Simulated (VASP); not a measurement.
Calculation: PBEsol GGA, VASP's PBE PAW potentials (set 64) (plane waves; VASP 6.6.1).

A VASP calculation is set up with these files.

### KPOINTS
```
kpoints
0
Gamma
 16 16 16
```

POSCAR:
```
Nb
1
   -1.6082847738     1.6082847738     1.6082847738
    1.6082847738    -1.6082847738     1.6082847738
    1.6082847738     1.6082847738    -1.6082847738
Nb
1
Direct
  0.0000000000   0.0000000000   0.0000000000
```

INCAR:
```
! general
SYSTEM   =  Nb
PREC     =  Accurate
ENCUT    =  500
LREAL    =  .False.
LASPH    =  .True.

! electronic loop
EDIFF    =  1E-6
NELM     =  100
ALGO     =  Normal
LMAXMIX  =  4

! smearing
ISMEAR   =  1
SIGMA    =  0.1

! functional
GGA      =  PS

! ions
IBRION   =  2
NSW      =  40
ISIF     =  3
EDIFFG   =  -0.02
PSTRESS  =  100

! output
LWAVE    =  .False.
LCHARG   =  .False.
```

POTCAR, in this order: Nb_sv (PBE.64 set). Program: vasp_std.

### Question
Predict the energy per atom (σ→0), band gap (on the k-mesh).

### Answer

```yaml
energy per atom (σ→0): -10930 meV/atom
band gap (on the k-mesh): none (metal, semimetal or under 0.01 eV)
```

OSZICAR:
```
...
DAV:   6    -0.109705231679E+02    0.37476E+00   -0.72622E-01  4502   0.115E+01    0.303E+00
DAV:   7    -0.109247576826E+02    0.45765E-01   -0.23179E-01  4532   0.638E+00    0.959E-01
DAV:   8    -0.109296626698E+02   -0.49050E-02   -0.14143E-02  3400   0.183E+00    0.369E-02
DAV:   9    -0.109297191499E+02   -0.56480E-04   -0.10088E-03  4810   0.296E-01    0.466E-02
DAV:  10    -0.109297360969E+02   -0.16947E-04   -0.21790E-05  3660   0.644E-02    0.214E-02
DAV:  11    -0.109297320464E+02    0.40505E-05   -0.89806E-06  3368   0.605E-02    0.327E-03
DAV:  12    -0.109297319736E+02    0.72854E-07   -0.27587E-07  1762   0.612E-03
   1 F= -.98911560E+01 E0= -.98912667E+01  d E =-.989116E+01
```

The compound is Nb in the bcc structure. It was relaxed first under an external pressure of 10 GPa. With PSTRESS set, F and E0 in the last line of OSZICAR include the pressure–volume term, so they are enthalpies and lie above the energy given in the answer.
